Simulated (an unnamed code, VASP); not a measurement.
## Cross-check of AlPt3N between VASP and the unnamed code

Wanted: the spread between two codes on one cell, functional and k mesh. The cell is generated by rule, not measured, and may not be a known phase. The cell is taken from a series of runs on this material, whose earlier steps may have relaxed, scaled, displaced or heated it; both programs get it as it stands.

Main program and level: unnamed code; plane waves, with VASP 6.6.1 beside it; RPBE.

The structure was built from a prototype and need not be the compound's stable phase.

**1. The structure**

The structure is monoclinic, space group P2_1/m (No. 11). Conventional cell: a = 4.209 Å, b = 8.417 Å, c = 4.209 Å, α = 90.00°, β = 90.00°, γ = 90.00°. Nearest to Al lie 12 Pt at 2.95 to 3.01 Å. Nearest to Pt lie 2 N at 2.11 Å. Nearest to Pt lie 2 N at 2.05 to 2.16 Å. Nearest to Pt lie 2 N at 2.08 to 2.13 Å. Nearest to N lie 6 Pt at 2.05 to 2.16 Å. Farther neighbours and most contacts between anions are not listed.

Structure file:

```
Al Pt N
1.0
     4.20864    0.00000    0.00000
     0.00000    4.20864    0.00000
     0.00000    0.00000    8.41729
Al Pt N
2 6 2
Direct
  0.00000 0.00000 0.00000
  0.00000 0.00000 0.50000
  0.50000 0.50000 0.50000
  0.50000 0.50000 0.00000
  0.49568 0.99614 0.25000
  0.50432 0.00386 0.75000
  0.00165 0.51012 0.25000
  0.99835 0.48988 0.75000
  0.50746 0.48252 0.25000
  0.49254 0.51748 0.75000
```

**2. VASP: single point, RPBE, pair 1**

A single point takes one fixed geometry, so differences don't come from the geometry; what else differs is listed under the comparison.

Lines of VASP's logs that name or quote its potential files are left out.

INCAR reads:

```
SYSTEM = AlPt3N
PREC = Accurate
ENCUT = 600
EDIFF = 1E-06
NELM = 120
ISMEAR = 1
SIGMA = 0.2
LREAL = .FALSE.
ALGO = Normal
GGA = RP
NBANDS = 48
LASPH = .TRUE.
LORBIT = 11
LWAVE = .FALSE.
LCHARG = .FALSE.
ISIF = 2
GGA_COMPAT = .FALSE.
KPAR = 2
```

POSCAR reads:

```
AlPt3N
1.0
    4.2086436197      0.0000000000      0.0000000000
    0.0000000000      4.2086436197      0.0000000000
    0.0000000000      0.0000000000      8.4172872394
Al Pt N
2 6 2
Direct
    0.0000000000      0.0000000000      0.0000000000
    0.0000000000      0.0000000000      0.5000000000
    0.5000000000      0.5000000000      0.5000000000
    0.5000000000      0.5000000000      0.0000000000
    0.4956807120      0.9961382861      0.2500000000
    0.5043192880      0.0038617139      0.7500000000
    0.0016490050      0.5101151026      0.2500000000
    0.9983509950      0.4898848974      0.7500000000
    0.5074648035      0.4825185881      0.2500000000
    0.4925351965      0.5174814119      0.7500000000
```

KPOINTS reads:

```
Automatic mesh
0
Gamma
8 8 4
0 0 0
```

The projector-augmented-wave data sets are Al, Pt and N (PBE family, release 64).

Run with:

```console
mpirun -np 2 vasp_std
```

Numbers of over 12 decimals in the logs are rounded to 6 here.

Output:

```text
[banner, memory and clock lines left out]
running    2 mpi-ranks, on    1 nodes
 distrk:  each k-point on    1 cores,    2 groups
 distr:  one band on    1 cores,    1 groups

 POSCAR found type information on POSCAR AlPtN
 POSCAR found :  3 types and      10 ions
|                                                                             |
|               ----> ADVICE to this user running VASP <----                  |
|                                                                             |
|     You enforced a specific xc type in the INCAR file but a different       |
|     [... a line on the potential file left out ...]
|     I HOPE YOU KNOW WHAT YOU ARE DOING!                                     |
|                                                                             |

 LDA part: xc-table for (Slater+PW92), standard interpolation
 POSCAR, INCAR and KPOINTS ok, starting setup
 FFT: planning ... GRIDC
 FFT: planning ... GRID_SOFT
 FFT: planning ... GRID
 WAVECAR not read
 entering main loop
       N       E                     dE             d eps       ncg     rms          rms(c)
DAV:   1     0.497296534779E+03    0.49730E+03   -0.40376E+04  9792   0.166E+03
DAV:   2    -0.221395112194E+02   -0.51944E+03   -0.49089E+03 10712   0.334E+02
DAV:   3    -0.550872863547E+02   -0.32948E+02   -0.31533E+02 12432   0.785E+01
DAV:   4    -0.558814423224E+02   -0.79416E+00   -0.79089E+00 11096   0.134E+01
DAV:   5    -0.558998891775E+02   -0.18447E-01   -0.18435E-01 12208   0.187E+00    0.373E+01
DAV:   6    -0.527119945676E+02    0.31879E+01   -0.18209E+01 12536   0.227E+01    0.202E+01
DAV:   7    -0.523609653822E+02    0.35103E+00   -0.30335E+00 12264   0.100E+01    0.111E+01
DAV:   8    -0.522529392113E+02    0.10803E+00   -0.41776E-01 10928   0.370E+00    0.101E+00
DAV:   9    -0.522379878367E+02    0.14951E-01   -0.11345E-01 11872   0.170E+00    0.470E-01
DAV:  10    -0.522373838801E+02    0.60396E-03   -0.10190E-02 11056   0.690E-01    0.286E-01
DAV:  11    -0.522367963081E+02    0.58757E-03   -0.26090E-03 11968   0.298E-01    0.729E-02
DAV:  12    -0.522367694289E+02    0.26879E-04   -0.25017E-04 11312   0.906E-02    0.324E-02
DAV:  13    -0.522367654609E+02    0.39680E-05   -0.34279E-05 11784   0.249E-02    0.158E-02
DAV:  14    -0.522367651008E+02    0.36011E-06   -0.34808E-06  9288   0.126E-02
   1 F= -.52236765E+02 E0= -.52239350E+02  d E =0.775563E-02
```

OUTCAR, selected parts (step 2):

```text
ion  position               nearest neighbor table
   1  0.000  0.000  0.000-   7 2.95   8 2.95   5 2.96   6 2.96   4 2.98   4 2.98   4 2.98   4 2.98
                             5 2.99   6 2.99   8 3.01   7 3.01
   2  0.000  0.000  0.500-   7 2.95   8 2.95   5 2.96   6 2.96   3 2.98   3 2.98   3 2.98   3 2.98
                             5 2.99   6 2.99   8 3.01   7 3.01
   3  0.500  0.500  0.500-   9 2.11  10 2.11   5 2.96   6 2.96   7 2.97   8 2.97   2 2.98   2 2.98
                             2 2.98   2 2.98   8 2.98   7 2.98   5 2.99   6 2.99
   4  0.500  0.500  0.000-   9 2.11  10 2.11   5 2.96   6 2.96   7 2.97   8 2.97   1 2.98   1 2.98
                             1 2.98   1 2.98   8 2.98   7 2.98   5 2.99   6 2.99
   5  0.496  0.996  0.250-   9 2.05   9 2.16   7 2.92   7 2.95   2 2.96   1 2.96   4 2.96   3 2.96
                             4 2.99   3 2.99   1 2.99   2 2.99   7 3.00   7 3.04
   6  0.504  0.004  0.750-  10 2.05  10 2.16   8 2.92   8 2.95   2 2.96   1 2.96   4 2.96   3 2.96
                             4 2.99   3 2.99   2 2.99   1 2.99   8 3.00   8 3.04
   7  0.002  0.510  0.250-   9 2.08   9 2.13   5 2.92   1 2.95   2 2.95   5 2.95   4 2.97   3 2.97
                             4 2.98   3 2.98   5 3.00   1 3.01   2 3.01   5 3.04
   8  0.998  0.490  0.750-  10 2.08  10 2.13   6 2.92   2 2.95   1 2.95   6 2.95   4 2.97   3 2.97
                             3 2.98   4 2.98   6 3.00   1 3.01   2 3.01   6 3.04
   9  0.507  0.483  0.250-   5 2.05   7 2.08   3 2.11   4 2.11   7 2.13   5 2.16
  10  0.493  0.517  0.750-   6 2.05   8 2.08   3 2.11   4 2.11   8 2.13   6 2.16

  LATTYP: Found a simple tetragonal cell.
 ALAT       =     4.2086436197
 C/A-ratio  =     2.0000000000

 Subroutine GETGRP returns: Found  4 space group operations
 (whereof  2 operations were pure point group operations)

The static configuration has the point symmetry S_2 .
 The point group associated with its full space group is C_2h.

 Found    102 irreducible k-points:

   k-points           NKPTS =    102   k-points in BZ     NKDIM =    102   number of bands    NBANDS=     48

   dimension x,y,z NGX =    36 NGY =   36 NGZ =   70
   dimension x,y,z NGXF=    72 NGYF=   72 NGZF=  140

   ENCUT  =  600.0 eV  44.10 Ry    6.64 a.u.   8.41  8.41 16.81*2*pi/ulx,y,z

   NELECT =      76.0000    total number of electrons

 k-points in reciprocal lattice and weights: Automatic mesh
   0.00000000  0.00000000  0.00000000       0.004
   0.12500000  0.00000000  0.00000000       0.008
   0.00000000  0.12500000  0.00000000       0.008
   0.25000000  0.00000000  0.00000000       0.008
   0.00000000  0.25000000  0.00000000       0.008
   0.37500000  0.00000000  0.00000000       0.008
   0.00000000  0.37500000  0.00000000       0.008
   0.50000000  0.00000000  0.00000000       0.004
   0.00000000  0.50000000  0.00000000       0.004
[...]
-0.37500000  0.50000000  0.50000000       0.008
   0.50000000  0.50000000  0.50000000       0.004

 average (electrostatic) potential at core
       1 -72.7788       2 -72.7788       3 -64.8053       4 -64.8053       5 -64.8183
       6 -64.8183       7 -64.8203       8 -64.8203       9 -61.6986      10 -61.6986

 E-fermi :   9.4886

 k-point     1 :       0.0000    0.0000    0.0000
  band No.  band energies     occupation
    ...
     34       8.7186      2.00000
     35       8.7187      2.00000
     36       8.7301      2.00000
     37       8.7334      2.00000
     38       8.7546      2.00000
     39      10.1649     -0.00002
     40      10.3381     -0.00000
     41      10.3525     -0.00000
     42      10.4609     -0.00000
     43      10.4631     -0.00000
    ...

 k-point     2 :       0.1250    0.0000    0.0000
  band No.  band energies     occupation
    ...
     34       8.5952      2.00000
     35       8.6590      2.00000
     36       8.7151      2.00000
     37       8.7308      2.00000
     38       8.7904      2.00001
     39      10.0229     -0.00104
     40      10.3584     -0.00000
     41      10.5152     -0.00000
     42      10.6519     -0.00000
     43      10.7850     -0.00000
    ...

 k-point     3 :       0.0000    0.1250    0.0000
  band No.  band energies     occupation
    ...
     34       8.5982      2.00000
     35       8.6592      2.00000
     36       8.6889      2.00000
     37       8.7333      2.00000
     38       8.8267      2.00003
     39       9.9899     -0.00225
     40      10.3598     -0.00000
     41      10.6120     -0.00000
     42      10.6506     -0.00000
     43      10.7237     -0.00000
    ...

  Total       -0.3682179      0.6763667     -0.2448809      0.1704145      0.0000000      0.0000000
  in kB       -3.9569356      7.2683584     -2.6315339      1.8313054      0.0000000      0.0000000
  external PRESSURE =       0.2266296 kB  Pullay stress =       0.0000000 kB

  energy-cutoff  :      600.00
  volume of cell :      149.09
      direct lattice vectors                 reciprocal lattice vectors
     4.208643620  0.000000000  0.000000000     0.237606243  0.000000000  0.000000000
     0.000000000  4.208643620  0.000000000     0.000000000  0.237606243  0.000000000
     0.000000000  0.000000000  8.417287239     0.000000000  0.000000000  0.118803122

 POSITION                                       TOTAL-FORCE (eV/Angst)
 -----------------------------------------------------------------------------------
      0.00000      0.00000      0.00000         0.000000      0.000000      0.000000
      0.00000      0.00000      4.20864         0.000000      0.000000      0.000000
      2.10432      2.10432      4.20864         0.000000      0.000000      0.000000
      2.10432      2.10432      0.00000         0.000000      0.000000      0.000000
      2.08614      4.19239      2.10432        -0.149509     -0.194301     -0.000000
      2.12250      0.01625      6.31297         0.149509      0.194301      0.000000
      0.00694      2.14689      2.10432         0.069427      0.276260     -0.000000
      4.20170      2.06175      6.31297        -0.069427     -0.276260      0.000000
      2.13574      2.03075      2.10432         0.009963      0.082580      0.000000
      2.07291      2.17789      6.31297        -0.009963     -0.082580      0.000000
 -----------------------------------------------------------------------------------
    total drift:                                0.000000      0.000000      0.000000

  FREE ENERGIE OF THE ION-ELECTRON SYSTEM (eV)
  ---------------------------------------------------
  free  energy   TOTEN  =       -52.2367651008 eV

  energy  without entropy=      -52.2445207281  energy(sigma->0) =      -52.23935031

 total charge
# of ion       s       p       d       tot
------------------------------------------
    1        0.361   0.258   0.000   0.618
    2        0.361   0.258   0.000   0.618
    3        0.561   0.512   8.195   9.268
    4        0.561   0.512   8.195   9.268
    5        0.570   0.516   8.193   9.280
    6        0.570   0.516   8.193   9.280
    7        0.564   0.513   8.192   9.269
    8        0.564   0.513   8.192   9.269
    9        1.213   2.433   0.000   3.646
   10        1.213   2.433   0.000   3.646
--------------------------------------------------
tot          6.539   8.463  49.161  64.163

[... 3 further parts left out ...]
```

The run ends at a pressure of 0.02 GPa, with forces up to 0.28 eV/Å.

**3. The unnamed code: single point, RPBE, pair 1**

The unnamed code runs on its default PAW (the set named soft_2) files.

The same cell, functional, mesh and smearing now go to the unnamed code, which takes its cutoff from its data sets.

input.yaml reads:

```yaml
crystal:
  lattice:
    - [4.2086436197, 0.0, 0.0]
    - [0.0, 4.2086436197, 0.0]
    - [0.0, 0.0, 8.4172872394]
  atoms:
    - { symbol: Al, position: [0.0, 0.0, 0.0] }
    - { symbol: Al, position: [0.0, 0.0, 0.5] }
    - { symbol: Pt, position: [0.5, 0.5, 0.5] }
    - { symbol: Pt, position: [0.5, 0.5, 0.0] }
    - { symbol: Pt, position: [0.495680712, -0.0038617139, 0.25] }
    - { symbol: Pt, position: [0.504319288, 0.0038617139, 0.75] }
    - { symbol: Pt, position: [0.001649005, 0.5101151026, 0.25] }
    - { symbol: Pt, position: [-0.001649005, 0.4898848974, 0.75] }
    - { symbol: "N", position: [0.5074648035, 0.4825185881, 0.25] }
    - { symbol: "N", position: [0.4925351965, 0.5174814119, 0.75] }
kpoints:
  mp_grid: { grid: [8, 8, 4] }
hamiltonian:
  xc: rpbe
scf:
  occupations: { method: methfessel_paxton, width: 0.2 }
output:
  forces: true
  stress: true
  eigenvalues: true
```

Run with:

```console
dft run input.yaml --threads 8 --pin off --max-ram 14336MiB --backend cpu --events-out ev --progress --plain --runs-dir out
```

Output:

```text
Engine: dft, aarch64-unknown-linux-gnu
Pseudopotentials: kind: paw
Pseudopotential: Al, paw, valence charge 3, recommended cutoff 420 eV (normal), Al.paw
Pseudopotential: Pt, paw, valence charge 18, recommended cutoff 420 eV (normal), Pt.paw
Pseudopotential: N, paw, valence charge 5, recommended cutoff 420 eV (normal), N.paw
Functional definition: RPBE
  parameter kappa = 0.804
  parameter beta = 0.066725
  exchange = rpbe_x(kappa = kappa, mu = beta*pi^2/3)
  correlation = pbe_c(beta = beta)
Crystal: 10 atoms, lattice volume = 149.093 Å³
Basis set: ecut = 420 eV, 2881 PW (Γ), exchange–correlation on 60×60×120 points (8 copies of the dense FFT grid, shifted against one another)
Bands: 75, of which v1, the nominal top of the filled ones, is band 62 counted from 1 (61 counted from 0)
Symmetry: 4 space group operations
Space group: P21/m (ITA 11), of the structure as read, at distance tolerance 5.3e-5 Å
k-points: 102 of 256
Non-local potential: Al, projectors of the file, l = 0: 2, l = 1: 2, l = 2: 1
Non-local potential: Pt, projectors of the file, l = 0: 3, l = 1: 2, l = 2: 2, l = 3: 1
Non-local potential: N, projectors of the file, l = 0: 2, l = 1: 2, l = 2: 1
PAW form: soft (Blöchl's): semilocal exchange-correlation on the pseudo side does not see the compensation charge
PAW frozen core: Al, regenerated for the run's functional, and the local potential with it (the file was generated under x = pbe(κ = 0.804, μ = 0.219515), c = pbe(β = 0.066725))
PAW frozen core: Pt, regenerated for the run's functional, and the local potential with it (the file was generated under x = pbe(κ = 0.804, μ = 0.219515), c = pbe(β = 0.066725))
PAW frozen core: N, regenerated for the run's functional, and the local potential with it (the file was generated under x = pbe(κ = 0.804, μ = 0.219515), c = pbe(β = 0.066725))
PAW one-centre angular grid: Al, 110 points (default); XC on 64 Gauss nodes
PAW one-centre angular grid: Pt, 590 points (default); XC on 64 Gauss nodes
PAW one-centre angular grid: N, 110 points (default); XC on 64 Gauss nodes
Initial density: superposition of atomic densities (neutral atoms: chi_scale 0, normalization atom), corrected by the library's trained network
Initial wavefunctions: pseudopotential atomic-orbital guess
Functional: x = rpbe, c = pbe(β = 0.066725)
SCF iter   1: F=—  HF=-77069.195612 eV  |F-HF|=—  |Δ(HF+E_count)|=         —  Δρ=1.15e-2  dr2=2.54e-1  ethr=1.77e-3  ⟨swp⟩=5.1  Hψ=26237  notcnv=0
preconditioner: auto → Kerker (q_TF=auto, 2.646 Å⁻¹)  [metal: Δε(μ)=0.011 eV  Ē_g=7.814 eV  σ=0.200 eV  W_gap=0.05  n_scr=46 (ndim 8)  ℏωp=26.5 eV  f_vac=0.000  D(μ)=4.00/eV (n_scr^D=28)]
SCF iter   2: F=—  HF=-77069.159899 eV  |F-HF|=—  |Δ(HF+E_count)|=   3.57e-2  S|Δr|=    0.00e0  Δρ=6.05e-3  dr2=8.22e-2  ethr=2.05e-4  ⟨swp⟩=1.0  Hψ=8874  notcnv=0  defer=1
SCF iter   3: F=—  HF=-77069.142323 eV  |F-HF|=—  |Δ(HF+E_count)|=   1.76e-2  S|Δr|=    0.00e0  Δρ=1.24e-3  dr2=5.68e-3  ethr=6.63e-5  ⟨swp⟩=2.0  Hψ=9773  notcnv=0  defer=1
SCF iter   4: F=—  HF=-77069.140202 eV  |F-HF|=—  |Δ(HF+E_count)|=   2.12e-3  S|Δr|=    0.00e0  Δρ=3.48e-4  dr2=2.06e-4  ethr=4.58e-6  ⟨swp⟩=2.0  Hψ=9916  notcnv=0  defer=1
SCF iter   5: F=—  HF=-77069.140135 eV  |F-HF|=—  |Δ(HF+E_count)|=   6.64e-5  S|Δr|=    0.00e0  Δρ=5.99e-5  dr2=6.25e-6  ethr=1.66e-7  ⟨swp⟩=2.1  Hψ=10623  notcnv=0  defer=1
SCF iter   6: F=—  HF=-77069.140075 eV  |F-HF|=—  |Δ(HF+E_count)|=   6.04e-5  S|Δr|=    0.00e0  Δρ=1.55e-5  dr2=3.76e-7  ethr=5.04e-9  ⟨swp⟩=2.0  Hψ=11149  notcnv=0  defer=1
SCF iter   7: F=-77069.140075 eV  HF=-77069.140075 eV  |F-HF|=1.03e-9  |Δ(HF+E_count)|=   1.65e-8  S|Δr|=    0.00e0  Δρ=3.05e-6  dr2=1.27e-8  ethr=8.06e-11  ⟨swp⟩=8.5  Hψ=28097  notcnv=0
SCF 1 converged in 7 iterations: F = -77069.140075 eV  dr2 = 1.27e-8
  greatest PAW one-centre occupation: 1.000 electrons in one spin orbital (limit 2), on the Pt atom at site 5 (counted from 0), in its partial waves of l = 0
SCF converged after 7 iterations
Stability not checked: this state was not tested for a lower state beside it, because cold or Methfessel-Paxton smearing, or corrected tetrahedra, fill the levels in a way that the test cannot read (fill_not_monotonic; see scf.lower_state_search)
Free energy (F): -77069.140075 eV
Harris-Foulkes:  -77069.140075 eV  (|F-HF|=1.03e-9)
Internal energy: -77069.147364 eV  (E = F + TS)
E sigma→0 (E₀):  -77069.141897 eV
Entropy (-TS):   0.007289 eV (0.729 meV/atom)
Fermi energy:    17.148488 eV
--- Per-component energies (eV) ---
  E_band       = -1313.834833
  E_kinetic    = 4133.168454
  E_local      = -13423.752710  (includes V_loc(G=0)·N_el)
  E_nonlocal   = 1309.298634
  E_hartree    = 5228.809179
  E_xc         = -1766.790261
  E_vxc        = -2019.835661  (∫ρ·V_xc dr)
  E_paw        = -58003.884667  (= ΣΔE_a)
  E_vpaw       = -1770.341195  (= ΣTr[D̂ρ^β])
  E_aug_tail   = 0.001446  (compensation charges beyond the density's cutoff)
  E_ewald      = -14545.702407
  E_core_change = -0.295032  (= ΣΔE_core)
  E_smearing   = 0.007289  (= −TS)
  E_closure    = -0.000000  (closes the sum)
  Σ components = -77069.140075   (vs F -77069.140075, Δ=0.00e0)
--- Forces (eV/Å), atoms counted from 1 ---
  atom   1  Al     0.00000000     0.00000000     0.00000000
  atom   2  Al     0.00000000     0.00000000     0.00000000
  atom   3  Pt    -0.00000000    -0.00000000     0.00000000
  atom   4  Pt    -0.00000000    -0.00000000     0.00000000
  atom   5  Pt    -0.14669530    -0.15802035     0.00000000
  atom   6  Pt     0.14669530     0.15802035     0.00000000
  atom   7  Pt     0.05442011     0.27054642     0.00000000
  atom   8  Pt    -0.05442011    -0.27054642     0.00000000
  atom   9  N      0.02190320     0.05282315     0.00000000
  atom  10  N     -0.02190320    -0.05282315     0.00000000
  max |Σ_I F_I| component: 6.94e-18 eV/Å
--- Stress (GPa, compression-positive) ---
       -0.313618       0.176180       0.000000
        0.176180       0.772724       0.000000
        0.000000       0.000000      -0.174418
  P = ⅓ Tr σ = 0.0949 GPa (0.949 kbar)
--- Band table (eV; the first three rows and the last of 102) ---
  k-point 0: bands = [... 58 lower, 16.3810, 16.3925, 16.3960, 16.4163, 17.8273, 17.9919, 18.0066, 18.1214, ... 9 higher]
  k-point 1: bands = [... 58 lower, 16.3047, 16.3236, 16.4095, 16.4149, 17.6330, 17.7383, 18.2422, 18.3159, ... 9 higher]
  k-point 2: bands = [... 58 lower, 16.1984, 16.1984, 16.4132, 16.4132, 17.5513, 17.5513, 18.5340, 18.5340, ... 9 higher]
  k-point 101: bands = [... 58 lower, 16.6613, 16.6613, 16.6724, 16.6724, 17.0984, 17.0984, 19.1521, 19.1521, ... 9 higher]
```

Wall time 7.2 s (8 threads of Arm Neoverse V2, shared host); peak memory 1.2 GiB.

The run ends at a pressure of 0.09 GPa, with forces up to 0.28 eV/Å.

**4. Differences**

Known differences besides the potentials themselves: the data sets hold 124 valence electrons in the unnamed code (on its default PAW (the set named soft_2) files) and 76 in VASP; the cutoff is 420 eV in the unnamed code and 600 eV in VASP; the unnamed code makes its cores anew for this functional, VASP keeps those of its PBE data sets. Total energies have different zeros and are not compared.

Both answers:

| quantity | unnamed code | VASP | difference |
| --- | --- | --- | --- |
| pressure (GPa) | 0.09 | 0.02 | +0.07 |

Forces (eV/Å; atoms numbered as in POSCAR):

| atom | unnamed code x, y, z | VASP x, y, z |
| --- | --- | --- |
| Al1 | 0.000, 0.000, 0.000 | 0.000, 0.000, 0.000 |
| Al2 | 0.000, 0.000, 0.000 | 0.000, 0.000, 0.000 |
| Pt3 | 0.000, 0.000, 0.000 | 0.000, 0.000, 0.000 |
| Pt4 | 0.000, 0.000, 0.000 | 0.000, 0.000, 0.000 |
| Pt5 | -0.147, -0.158, 0.000 | -0.150, -0.194, 0.000 |
| Pt6 | 0.147, 0.158, 0.000 | 0.150, 0.194, 0.000 |
| Pt7 | 0.054, 0.271, 0.000 | 0.069, 0.276, 0.000 |
| Pt8 | -0.054, -0.271, 0.000 | -0.069, -0.276, 0.000 |
| N9 | 0.022, 0.053, 0.000 | 0.010, 0.083, 0.000 |
| N10 | -0.022, -0.053, 0.000 | -0.010, -0.083, 0.000 |

The forces differ by 13 meV/Å r.m.s., which is 13.3 % of the r.m.s. force of 0.099 eV/Å (both taken over all components).

**5. Other set-ups**

Further runs change the set-up of one program: the unnamed code's method, potentials or start, or VASP's data sets, cutoff or form of LDA. The table gives the unnamed code less VASP for each quantity, since a change that brings one quantity closer may part another.

| run | r.m.s. force difference (meV/Å) | pressure (GPa) |
| --- | --- | --- |
| as above | 13 | 0.072 |
| VASP with the data sets Al, Pt_sv_GW and N | 3.1 | 0.72 |

(Part 1 of 2 ends here.)

[Lines on the potential files, build, host, timing and source positions are cut from VASP's logs without a mark.]

[Logs are printed without paths, hosts, clocks, repeated set-up lines and the standing remarks that a program may print on its own settings, such as how far it seeks lower states.]

[Hosts, paths, dates, database ids (printed as entryN), source tags and the programs' standing remarks are cut or masked in the printed files.]

[VASP runs that did not converge can be left out without a line of their own.]
